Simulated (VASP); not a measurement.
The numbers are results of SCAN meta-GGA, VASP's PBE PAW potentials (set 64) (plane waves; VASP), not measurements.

VASP input:

**INCAR**
```
! general
SYSTEM  = TlBr
PREC    = Accurate
ENCUT   = 520   ! plane-wave cut-off (eV)
LREAL   = .False.   ! projection in real space or not
LASPH   = .True.   ! aspherical one-centre terms

! electronic loop
EDIFF   = 1E-7
NELM    = 100   ! most electronic steps
ALGO    = Normal   ! blocked Davidson
LMAXMIX = 4   ! l cut-off of mixed one-centre charges
LMIXTAU = .True.

! smearing
ISMEAR  = -5   ! tetrahedra, Bloechl

! functional
METAGGA = SCAN

! ions
ISIF    = 2   ! forces and stress, cell fixed

! output
LWAVE   = .False.
LCHARG  = .False.
LORBIT  = 11   ! lm-projected
NEDOS   = 601   ! DOS grid
```

POSCAR:
```
TlBr
1
    3.9784610130     0.0000000000     0.0000000000
   -0.0000000000     3.9784610130     0.0000000000
   -0.0000000000     0.0000000000     3.9784610130
Tl Br
1 1
Direct
  0.0000000000   0.0000000000   0.0000000000
  0.5000000000   0.5000000000   0.5000000000
```

**KPOINTS_OPT**
```
k-points along high-symmetry lines
10
Line-mode
Reciprocal
  0.000000   0.000000   0.000000 ! GAMMA
  0.000000   0.500000   0.000000 ! X

  0.000000   0.500000   0.000000 ! X
  0.500000   0.500000   0.000000 ! M

  0.500000   0.500000   0.000000 ! M
  0.000000   0.000000   0.000000 ! GAMMA

  0.000000   0.000000   0.000000 ! GAMMA
  0.500000   0.500000   0.500000 ! R

  0.500000   0.500000   0.500000 ! R
  0.000000   0.500000   0.000000 ! X

  0.500000   0.500000   0.500000 ! R
  0.500000   0.500000   0.000000 ! M
```

KPOINTS:
```
Automatic mesh
0
Gamma
8 8 8
0 0 0
```

POTCAR, in this order: Tl_d Br (PBE.64 set). Program: vasp_std.

Unless said otherwise, spin-orbit coupling is left out, though it shifts the bands of the heavy elements here.

Question: Estimate the energy per atom (σ→0), band gap (over mesh and band path).

Answer: 
The energy per atom (σ→0) comes out as -46.742 eV/atom and the band gap (over mesh and band path) is 2.25 eV.

### OSZICAR
```
...
DAV:  22    -0.934840907769E+02   -0.31179E-05   -0.32017E-06   992   0.232E-02    0.844E-03
DAV:  23    -0.934840919339E+02   -0.11571E-05   -0.99264E-07  1010   0.897E-03    0.326E-03
DAV:  24    -0.934840922764E+02   -0.34245E-06   -0.85483E-08   792   0.320E-03    0.182E-03
DAV:  25    -0.934840927418E+02   -0.46547E-06   -0.72576E-08   694   0.269E-03    0.200E-04
DAV:  26    -0.934840928234E+02   -0.81575E-07   -0.13680E-08   496   0.863E-04
   1 F= -.93484093E+02 E0= -.93484093E+02  d E =0.000000E+00
       N       E                     dE             ncg
       N       E                     dE             ncg
```

The compound is TlBr in the CsCl type structure. It was relaxed first.
